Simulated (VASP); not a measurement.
A convergence study with VASP on SnO₂ (rutile): one setting is varied, all else stays as given below, so the limit is that of these other settings.

```yaml
crystal:
  lattice:
    - [4.74000, 0.00000, 0.00000]
    - [0.00000, 4.74000, 0.00000]
    - [0.00000, 0.00000, 3.19000]
  atoms:
    - { symbol: Sn, position: [0.00000, 0.00000, 0.00000] }
    - { symbol: Sn, position: [0.50000, 0.50000, 0.50000] }
    - { symbol: O, position: [0.30700, 0.30700, 0.00000] }
    - { symbol: O, position: [0.80700, 0.19300, 0.50000] }
    - { symbol: O, position: [0.19300, 0.80700, 0.50000] }
    - { symbol: O, position: [0.69300, 0.69300, 0.00000] }
```

Method: PBEsol GGA, VASP's PBE PAW potentials (set 64) (plane waves; VASP). The tightest run used: 700 eV cut-off, 10×10×16 Γ-centred mesh, Gaussian smearing of 0.050 eV, potentials Sn_d O.

Q: The settings run are 1×1×1 mesh; 1×1×2 mesh; 2×2×3 mesh; 2×2×4 mesh; 3×3×5 mesh; 4×4×6 mesh; 4×4×7 mesh; 5×5×8 mesh; 6×6×9 mesh; 6×6×10 mesh; 7×7×11 mesh; 8×8×12 mesh; 8×8×13 mesh; 9×9×14 mesh; 9×9×15 mesh; 10×10×16 mesh. From which on does the stress (every component) stay within 0.1 GPa of the tightest run?

A: From 4×4×6 mesh on: it is off by 0.03 there and by no more than 0.1 in any finer run, while 3×3×5 mesh is off by 0.11.
```csv
setting,E (eV/atom),pressure (GPa),largest force (eV/Å),irreducible k-points,difference judged (GPa)
1×1×1 mesh,-5.0043,6.68,0.401,1,4.85
1×1×2 mesh,-6.4581,0.18,0.093,2,8.76
2×2×3 mesh,-6.5936,4.37,0.190,6,0.49
2×2×4 mesh,-6.6035,4.44,0.178,9,0.45
3×3×5 mesh,-6.6091,4.64,0.200,9,0.11
4×4×6 mesh,-6.6100,4.69,0.200,24,0.03
4×4×7 mesh,-6.6101,4.69,0.200,24,0.03
5×5×8 mesh,-6.6102,4.71,0.200,30,0.01
6×6×9 mesh,-6.6103,4.71,0.200,50,0.01
6×6×10 mesh,-6.6103,4.71,0.200,60,0.00
7×7×11 mesh,-6.6103,4.72,0.201,60,0.00
8×8×12 mesh,-6.6103,4.71,0.201,105,0.00
8×8×13 mesh,-6.6103,4.71,0.201,105,0.00
9×9×14 mesh,-6.6103,4.71,0.201,120,0.00
9×9×15 mesh,-6.6103,4.71,0.201,120,0.00
10×10×16 mesh,-6.6103,4.71,0.201,189,0.00
```

The compound is SnO2 in the rutile structure. The cell was not relaxed at this level.
